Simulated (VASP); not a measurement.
Method: AM05 GGA, VASP's PBE PAW potentials (set 64) (plane waves; VASP 6.6.1).

Input for VASP

File POSCAR:
```
PbO2
1
    5.0087742627     0.0000000000     0.0000000000
    0.0000000000     5.0087742627     0.0000000000
    0.0000000000     0.0000000000     3.4114981898
Pb O
2 4
Direct
  0.0000000000   0.0000000000   0.0000000000
  0.5000000000   0.5000000000   0.5000000000
  0.3077263562   0.3077263562   0.0000000000
  0.8077263562   0.1922736438   0.5000000000
  0.1922736438   0.8077263562   0.5000000000
  0.6922736438   0.6922736438   1.0000000000
```

**INCAR**
```
PREC=Accurate
ALGO=Normal   # blocked Davidson
NSW=30   # most ionic steps
ISIF=4
ENCUT=520
SIGMA=0.05   # width (eV)
ISMEAR=0
GGA=AM   # AM05
NELM=100
LASPH=.TRUE.   # aspherical one-centre terms
LREAL=.FALSE.   # projection in real space or not
LWAVE=.FALSE.
EDIFFG=-0.01
EDIFF=1E-7   # SCF stop (eV)
LMAXMIX=4   # l cut-off of mixed one-centre charges
IBRION=2   # conjugate gradients
SYSTEM=PbO2
LCHARG=.FALSE.
```

KPOINTS:
```
Automatic
0
G
  5 5 7
0 0 0
```

POTCAR, in this order: Pb_d O (PBE.64 set). Program: vasp_std.

Output

File OUTCAR:
```
 ion  position               nearest neighbor table
   1  0.000  0.000  0.000-   3 2.18   6 2.18   5 2.18   4 2.18   4 2.18   5 2.18   2 3.93   2 3.93
                             2 3.93   2 3.93   2 3.93   2 3.93   2 3.93   2 3.93
   2  0.500  0.500  0.500-   4 2.18   5 2.18   3 2.18   6 2.18   3 2.18   6 2.18   1 3.93   1 3.93
                             1 3.93   1 3.93   1 3.93   1 3.93   1 3.93   1 3.93
   3  0.308  0.308  0.000-   1 2.18   2 2.18   2 2.18
   4  0.808  0.192  0.500-   2 2.18   1 2.18   1 2.18
   5  0.192  0.808  0.500-   2 2.18   1 2.18   1 2.18
   6  0.692  0.692  0.000-   1 2.18   2 2.18   2 2.18
  LATTYP: Found a simple tetragonal cell.
 ALAT       =     5.0087742627
 C/A-ratio  =     0.6811044002
 Subroutine PRICEL returns:
 Original cell was already a primitive cell.
 Subroutine GETGRP returns: Found 16 space group operations
The static configuration has the point symmetry D_2h.
 The point group associated with its full space group is D_4h.
The dynamic configuration has the point symmetry D_2h.
 Subroutine INISYM returns: Found 16 space group operations
 Subroutine IBZKPT returns following result:
 Found     24 irreducible k-points:

 Following reciprocal coordinates:
            Coordinates               Weight
  0.000000  0.000000  0.000000      1.000000
...
```

File OSZICAR:
```
       N       E                     dE             d eps       ncg     rms          rms(c)
DAV:   1     0.685507430011E+03    0.68551E+03   -0.26577E+04  1496   0.205E+03
DAV:   2     0.570278859139E+02   -0.62848E+03   -0.60736E+03  1628   0.549E+02
DAV:   3    -0.338861866611E+02   -0.90914E+02   -0.88853E+02  1931   0.230E+02
DAV:   4    -0.374918683519E+02   -0.36057E+01   -0.35923E+01  1768   0.494E+01
DAV:   5    -0.376499348625E+02   -0.15807E+00   -0.15802E+00  2019   0.972E+00    0.128E+01
DAV:   6    -0.328076980448E+02    0.48422E+01   -0.21445E+01  2324   0.532E+01    0.445E+00
DAV:   7    -0.328071065047E+02    0.59154E-03   -0.15186E+00  1615   0.967E+00    0.271E+00
DAV:   8    -0.327933186183E+02    0.13788E-01   -0.46921E-01  2319   0.668E+00    0.115E+00
DAV:   9    -0.327656001021E+02    0.27719E-01   -0.11753E-01  2391   0.434E+00    0.127E-01
DAV:  10    -0.327673571810E+02   -0.17571E-02   -0.10920E-02  1607   0.604E-01    0.115E-01
DAV:  11    -0.327673076740E+02    0.49507E-04   -0.34760E-04  2346   0.189E-01    0.463E-02
DAV:  12    -0.327672941913E+02    0.13483E-04   -0.76282E-05  2246   0.659E-02    0.136E-02
DAV:  13    -0.327672931009E+02    0.10904E-05   -0.17643E-05  2396   0.422E-02    0.361E-03
DAV:  14    -0.327672936542E+02   -0.55329E-06   -0.14766E-06  1835   0.908E-03    0.165E-03
DAV:  15    -0.327672938690E+02   -0.21483E-06   -0.66590E-08  1227   0.230E-03    0.729E-04
DAV:  16    -0.327672939361E+02   -0.67116E-07   -0.65098E-08  1073   0.263E-03
   1 F= -.32767294E+02 E0= -.32767247E+02  d E =-.327673E+02
       N       E                     dE             d eps       ncg     rms          rms(c)
DAV:   1    -0.327677346552E+02   -0.44079E-03   -0.32896E-02  1488   0.136E+00    0.105E-01
DAV:   2    -0.327675721281E+02    0.16253E-03   -0.13583E-03  1977   0.361E-01    0.624E-02
DAV:   3    -0.327674323154E+02    0.13981E-03   -0.20858E-04  2200   0.187E-01    0.819E-03
DAV:   4    -0.327674356261E+02   -0.33107E-05   -0.44943E-05  1715   0.498E-02    0.445E-03
DAV:   5    -0.327674354123E+02    0.21380E-06   -0.18073E-06  2026   0.144E-02    0.915E-04
DAV:   6    -0.327674354772E+02   -0.64884E-07   -0.43132E-07  1711   0.518E-03
   2 F= -.32767435E+02 E0= -.32767388E+02  d E =-.141541E-03
       N       E                     dE             d eps       ncg     rms          rms(c)
DAV:   1    -0.327677246322E+02   -0.28922E-03   -0.26868E-02  1510   0.123E+00    0.946E-02
DAV:   2    -0.327675911339E+02    0.13350E-03   -0.11066E-03  1969   0.326E-01    0.564E-02
DAV:   3    -0.327674769836E+02    0.11415E-03   -0.17070E-04  2192   0.169E-01    0.744E-03
DAV:   4    -0.327674796808E+02   -0.26972E-05   -0.36731E-05  1708   0.450E-02    0.403E-03
DAV:   5    -0.327674795068E+02    0.17397E-06   -0.14887E-06  2006   0.131E-02    0.828E-04
DAV:   6    -0.327674795619E+02   -0.55054E-07   -0.35602E-07  1661   0.475E-03
   3 F= -.32767480E+02 E0= -.32767432E+02  d E =-.185626E-03
```

File OUTCAR:
```
------------------------ aborting loop because EDIFF is reached ----------------------------------------
  FORCE on cell =-STRESS in cart. coord.  units (eV):
  Direction    XX          YY          ZZ          XY          YZ          ZX
  --------------------------------------------------------------------------------------
  Total        0.0702245      0.0702245      0.0516544     -0.0000000      0.0000000      0.0000000
  in kB        1.3145917      1.3145917      0.9669627     -0.0000000      0.0000000      0.0000000
  external PRESSURE =       1.1987154 kB  Pullay stress =       0.0000000 kB
  volume of cell :       85.59
      direct lattice vectors                 reciprocal lattice vectors
     5.013279942 -0.000000000  0.000000000     0.199470209 -0.000000000  0.000000000
     0.000000000  5.013279942  0.000000000     0.000000000  0.199470209  0.000000000
     0.000000000  0.000000000  3.405368785     0.000000000  0.000000000  0.293653951
 POSITION                                       TOTAL-FORCE (eV/Angst)
 -----------------------------------------------------------------------------------
      0.00000      0.00000      0.00000         0.000000      0.000000      0.000000
      2.50664      2.50664      1.70268         0.000000      0.000000      0.000000
      1.54343      1.54343      0.00000        -0.004498     -0.004498      0.000000
      4.05007      0.96321      1.70268        -0.004498      0.004498      0.000000
      0.96321      4.05007      1.70268         0.004498     -0.004498      0.000000
      3.46985      3.46985      0.00000         0.004498      0.004498      0.000000
 -----------------------------------------------------------------------------------
    total drift:                                0.000000      0.000000     -0.000000
  FREE ENERGIE OF THE ION-ELECTRON SYSTEM (eV)
  ---------------------------------------------------
  free  energy   TOTEN  =       -32.7674795619 eV

  energy  without entropy=      -32.7673849851  energy(sigma->0) =      -32.76743227

 reached required accuracy - stopping structural energy minimisation
```
(Selected blocks of OUTCAR.)

**CONTCAR**
```
PbO2
   1.00000000000000
     5.0132799422574372   -0.0000000000000000    0.0000000000000000
     0.0000000000000000    5.0132799422574372    0.0000000000000000
     0.0000000000000000    0.0000000000000000    3.4053687853207539
  Pb              O
     2     4
Direct
     0.0000000000000000    0.0000000000000000    0.0000000000000000
     0.5000000000000000    0.5000000000000000    0.5000000000000000
     0.3078685916970371    0.3078685916970371    0.0000000000000000
     0.8078685916970371    0.1921314083029629    0.5000000000000000
     0.1921314083029629    0.8078685916970371    0.5000000000000000
     0.6921314083029629    0.6921314083029629    0.0000000000000000
```

OUTCAR:
```
 val. band max:        4.0285024073   @ k =   0.0000   0.0000   0.1429

 cond. band min:       4.1571030436   @ k =   0.0000   0.0000   0.0000


 Fermi energy:         4.0994670848

 k-point     1 :       0.0000    0.0000    0.0000
  band No.  band energies     occupation
      1     -14.0827      2.00000
      2     -14.0015      2.00000
      3     -12.2931      2.00000
      4     -12.2931      2.00000
      5     -11.4749      2.00000
      6     -11.2931      2.00000
      7     -11.2580      2.00000
      8     -11.2580      2.00000
      9     -11.0836      2.00000
     10     -10.9794      2.00000
     11     -10.9419      2.00000
     12     -10.9086      2.00000
     13     -10.9086      2.00000
     14      -8.8141      2.00000
     15      -4.0378      2.00000
     16       0.7166      2.00000
     17       0.7562      2.00000
     18       0.7562      2.00000
     19       2.0012      2.00000
     20       2.0365      2.00000
     21       2.2645      2.00000
     22       3.4023      2.00000
     23       3.4456      2.00000
     24       3.4456      2.00000
     25       3.4688      2.00000
     26       3.4688      2.00000
     27       4.1571      0.10306
     28       8.2000      0.00000
     29       9.8874      0.00000
     30       9.8874      0.00000
     31      13.7045      0.00000

 k-point     2 :       0.2000    0.0000    0.0000
  band No.  band energies     occupation
      1     -13.9845      2.00000
      2     -13.9375      2.00000
      3     -12.6422      2.00000
      4     -12.5095      2.00000
      5     -11.2533      2.00000
      6     -11.2530      2.00000
      7     -11.2309      2.00000
      8     -11.1577      2.00000
      9     -11.0669      2.00000
     10     -10.9533      2.00000
     11     -10.9149      2.00000
     12     -10.9145      2.00000
     13     -10.8338      2.00000
     14      -8.9682      2.00000
     15      -3.7900      2.00000
     16      -0.3291      2.00000
     17       0.8538      2.00000
...
```

Unless said otherwise, spin-orbit coupling is left out, though it shifts the bands of the heavy elements here.

The compound is PbO2 in the rutile structure. This run relaxes the cell's shape and the atoms at fixed volume. The band edges printed are the extremes on the 5×5×7 mesh alone, so the small gap between them can shrink or close between mesh points. Symmetry was kept, so distortions that lower it aren't found.
